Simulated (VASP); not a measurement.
# AgF (P-6m2) in VASP: a series of runs, part 2 of 2

VASP 6.6.1. Earlier steps stand in the parts before.

**3. Single point, PBE**

INCAR reads:

```
ALGO = Normal
EDIFF = 1E-6
ENCUT = 600
GGA = PE
GGA_COMPAT = F
ISIF = 2
ISMEAR = 0
LASPH = T
LCHARG = F
LREAL = F
LWAVE = F
NBANDS = 16
NELM = 120
PREC = Accurate
SIGMA = 0.1
```

KPOINTS reads:

```
k-points
0
Gamma
  6 6 6
```

POSCAR reads:

```
AgF
1.0
    3.2295672805      0.0000000000      0.0000000000
   -1.6147836403      2.7968873082      0.0000000000
    0.0000000000      0.0000000000      3.3498034709
Ag F
1 1
Direct
    0.3333333333      0.6666666667      0.0000000000
    0.6666666667      0.3333333333      0.5000000000
```

Potentials or basis: VASP PAW PBE potentials, release 64 (Ag, F).

The run is started by

```sh
$ cat potpaw_PBE.64/Ag/POTCAR potpaw_PBE.64/F/POTCAR > POTCAR
$ mpirun -np 1 vasp_std > vasp.out
```

OUTCAR:

```text
EDIFF = 1E-6
   ENCUT = 600
   GGA = PE
   ISIF = 2
   ISMEAR = 0
   LASPH = T
   LREAL = F
   NELM = 120
   PREC = Accurate

 ion  position               nearest neighbor table
   1  0.333  0.667  0.000-   2 2.51   2 2.51   2 2.51   2 2.51   2 2.51   2 2.51
   2  0.667  0.333  0.500-   1 2.51   1 2.51   1 2.51   1 2.51   1 2.51   1 2.51

  LATTYP: Found a hexagonal cell.
 ALAT       =     3.2295672805
 C/A-ratio  =     1.0372298144

  Lattice vectors:

[... 642 lines left out ...]
 [... further k-points ...]

------------------------ aborting loop because EDIFF is reached ----------------------------------------

  FORCE on cell =-STRESS in cart. coord.  units (eV):
  Direction    XX          YY          ZZ          XY          YZ          ZX
  --------------------------------------------------------------------------------------
  -------------------------------------------------------------------------------------
  Total       -0.0393330     -0.0393330     -0.0878743      0.0000000     -0.0000000      0.0000000
  in kB       -2.0827101     -2.0827101     -4.6530091      0.0000000     -0.0000000      0.0000000
  external PRESSURE =      -2.9394764 kB  Pullay stress =       0.0000000 kB

 VOLUME and BASIS-vectors are now :
 -----------------------------------------------------------------------------
  energy-cutoff  :      600.00
  volume of cell :       30.26
      direct lattice vectors                 reciprocal lattice vectors
     3.229567280  0.000000000  0.000000000     0.309639005  0.178770163  0.000000000
    -1.614783640  2.796887308  0.000000000     0.000000000  0.357540326  0.000000000
     0.000000000  0.000000000  3.349803471     0.000000000  0.000000000  0.298524976

 POSITION                                       TOTAL-FORCE (eV/Angst)
 -----------------------------------------------------------------------------------
     -0.00000      1.86459      0.00000        -0.000000      0.000000      0.000000
      1.61478      0.93230      1.67490         0.000000     -0.000000      0.000000
 -----------------------------------------------------------------------------------
    total drift:                               -0.000001      0.000000      0.000000

  FREE ENERGIE OF THE ION-ELECTRON SYSTEM (eV)
  ---------------------------------------------------
  free  energy   TOTEN  =        -6.4122268620 eV

  energy  without entropy=       -6.4110425600  energy(sigma->0) =       -6.41163471
```

stdout:

```text
POSCAR found type information on POSCAR AgF
 POSCAR found :  2 types and       2 ions
 scaLAPACK will be used
 LDA part: xc-table for (Slater+PW92), standard interpolation
 POSCAR, INCAR and KPOINTS ok, starting setup
 FFT: planning ... GRIDC
 FFT: planning ... GRID_SOFT
 FFT: planning ... GRID
 WAVECAR not read
 entering main loop
```

It took 12 s on 1 thread of Intel Xeon (Emerald Rapids), shared host; peak memory 0.16 GiB.

What came out:

* Free energy: -6.4122 eV
* Pressure: -0.3 GPa
* Band gap on the k mesh: zero (bands 9 and 10 overlap by 0.27 eV)

Caveat: the k points lie up to 0.37 Å⁻¹ apart; semilocal functionals underestimate gaps, and a narrow one can read as zero.

**4. Relaxation of cell and atoms, PBE**

INCAR reads:

```
ALGO     = Normal         # electronic algorithm
EDIFF    = 1E-7           # SCF threshold, eV
EDIFFG   = -0.04          # ionic threshold
ENCUT    = 600            # plane-wave cutoff, eV
GGA      = PE             # functional
GGA_COMPAT= F            
IBRION   = 2              # ionic algorithm
ISIF     = 3              # what is computed and relaxed
ISMEAR   = 0              # smearing method
LASPH    = T              # aspherical terms in the spheres
LCHARG   = F              # write CHGCAR
LREAL    = F              # projectors in reciprocal space
LWAVE    = F              # write WAVECAR
NELM     = 120            # most SCF steps
NELMIN   = 4            
NSW      = 90             # ionic steps
PREC     = Accurate       # precision mode
SIGMA    = 0.1            # smearing width, eV
```

KPOINTS is that of step 3.

POSCAR is that of step 3.

The run is started by

```sh
$ cat potpaw_PBE.64/Ag/POTCAR potpaw_PBE.64/F/POTCAR > POTCAR
$ mpirun -np 1 vasp_std > vasp.out
```

Wall time 22 s (1 thread of Intel Xeon 8481C, shared host); peak memory 0.17 GiB.

It converged, with:

```yaml
Free_energy: -6.4124 eV
Relaxed_volume: 15.06 Å³/atom
Relaxed_cell: a = 3.226 Å, b = 3.226 Å, c = 3.343 Å, α = 90.00°, β = 90.00°, γ = 120.00°
Space_group_after_relaxing_to_0.1_Å: P-6m2 (No. 187)
Energy_gained_by_relaxing: 0.1 meV/atom
Ionic_steps: 2
Pressure_after_relaxing: 0.0 GPa
Band_gap_on_the_k_mesh: zero (bands 9 and 10 overlap by 0.28 eV)
```

Stress tensor (GPa, compression positive):
```
 0.01  0.00  0.00
 0.00  0.01  0.00
 0.00  0.00 -0.06
```

The path:
```csv
step,energy change (eV),largest force (eV/Å),pressure (GPa),volume (Å³)
1,0.0000,0.0000,-0.31,30.26
2,-0.0001,0.0000,-0.01,30.13
```

Final structure:
```
CELL_PARAMETERS angstrom
3.22618 0.00000 0.00000
-1.61309 2.79395 0.00000
0.00000 0.00000 3.34261
ATOMIC_POSITIONS crystal
Ag 0.33333 0.66667 0.00000
F 0.66667 0.33333 0.50000
```

Levels at points of the mesh, in eV from the Fermi level:
```
           k point  band 7  band 8  band 9  band 10  band 11  band 12
(0.00, 0.00, 0.00)   -1.07   -1.00   -1.00    -0.34    13.96    14.57
(0.50, 0.00, 0.00)   -0.95   -0.82   -0.36     4.97     6.16    14.25
(0.00, 0.00, 0.50)   -1.43   -0.69   -0.69     4.19     5.57    19.57
(0.50, 0.00, 0.50)   -0.89   -0.77   -0.17     5.79     8.20     9.91
```

Caveat: the k points lie up to 0.37 Å⁻¹ apart in the final cell; semilocal functionals underestimate gaps, and a narrow one can read as zero.

**5. Single point, PBE, collinear spin**

INCAR reads:

```
PREC = Accurate
ENCUT = 600
EDIFF = 1E-6
ISMEAR = 0
SIGMA = 0.1
LREAL = False
LASPH = True
NELM = 200
ALGO = Normal
ISIF = 2
LWAVE = False
LCHARG = True
ISPIN = 2
MAGMOM = 1 0
LORBIT = 11
LMAXMIX = 4
GGA = PE
LELF = True
LVHAR = True
NBANDS = 20
GGA_COMPAT = False
```

KPOINTS reads:

```
regular mesh
0
Gamma
  6 6 6
```

POSCAR is that of step 4.

The run is started by

```sh
$ cat potpaw_PBE.64/Ag/POTCAR potpaw_PBE.64/F/POTCAR > POTCAR
$ mpirun -np 1 vasp_std > vasp.out
```

Wall time 18 s (1 thread of Intel Xeon 8481C, shared host); peak memory 0.19 GiB.

Results (log left out):

```yaml
Free_energy: -6.4122 eV
Pressure: -0.3 GPa
Band_gap_on_the_k_mesh: zero (filled and empty bands overlap)
Net_moment: 0.00 μB per cell
Valence_electrons_inside_the_program's_atomic_spheres: Ag 9.65; F 6.01
```

Stress tensor (GPa, compression positive):
```
-0.20  0.00  0.00
 0.00 -0.20  0.00
 0.00  0.00 -0.46
```

Levels at points of the mesh, in eV from the Fermi level:
Spin up:
```tsv
k point	band 7	band 8	band 9	band 10	band 11	band 12
(0.00, 0.00, 0.00)	-1.07	-1.00	-1.00	-0.33	13.91	14.55
(0.50, 0.00, 0.00)	-0.94	-0.81	-0.36	4.97	6.15	14.23
(0.00, 0.00, 0.50)	-1.43	-0.68	-0.68	4.17	5.57	19.55
(0.50, 0.00, 0.50)	-0.88	-0.77	-0.17	5.78	8.17	9.90
```
Spin down:
```tsv
k point	band 7	band 8	band 9	band 10	band 11	band 12
(0.00, 0.00, 0.00)	-1.07	-1.00	-1.00	-0.33	13.91	14.55
(0.50, 0.00, 0.00)	-0.94	-0.81	-0.36	4.97	6.15	14.23
(0.00, 0.00, 0.50)	-1.43	-0.68	-0.68	4.17	5.57	19.55
(0.50, 0.00, 0.50)	-0.88	-0.77	-0.17	5.78	8.17	9.90
```

Caveat: the k points lie up to 0.37 Å⁻¹ apart; semilocal functionals underestimate gaps, and a narrow one can read as zero.

**6. Overview**

| task | spin | cell | k mesh | smearing | gap on the mesh (eV) | pressure (GPa) |
| --- | --- | --- | --- | --- | --- | --- |
| single point | off | a = 3.246, b = 3.332, c = 5.623 Å, 4 atoms, atomic positions A | 6 × 6 × 4 | gaussian 0.2 eV | none | -0.4 |
| single point | off | a = 3.230, b = 3.230, c = 3.350 Å, angles 90.0, 90.0, 120.0°, 2 atoms, atomic positions B | 6 × 6 × 6 | gaussian 0.1 eV | none | -0.3 |
| relaxation of cell and atoms | off | relaxed from a = 3.230, b = 3.230, c = 3.350 Å, angles 90.0, 90.0, 120.0°, 2 atoms, atomic positions B | 6 × 6 × 6 | gaussian 0.1 eV | none | 0.0 |
| single point | collinear | a = 3.230, b = 3.230, c = 3.350 Å, angles 90.0, 90.0, 120.0°, 2 atoms, atomic positions B | 6 × 6 × 6 | gaussian 0.1 eV | none | -0.3 |

Alike in all rows: level PBE; potentials or basis VASP PAW PBE potentials, release 64 (Ag, F); cutoff (eV) 600.

Caveats: some runs use coarse meshes; semilocal functionals underestimate gaps, and a narrow one can read as zero.

Absolute energies hang on the potentials; compare differences alone.
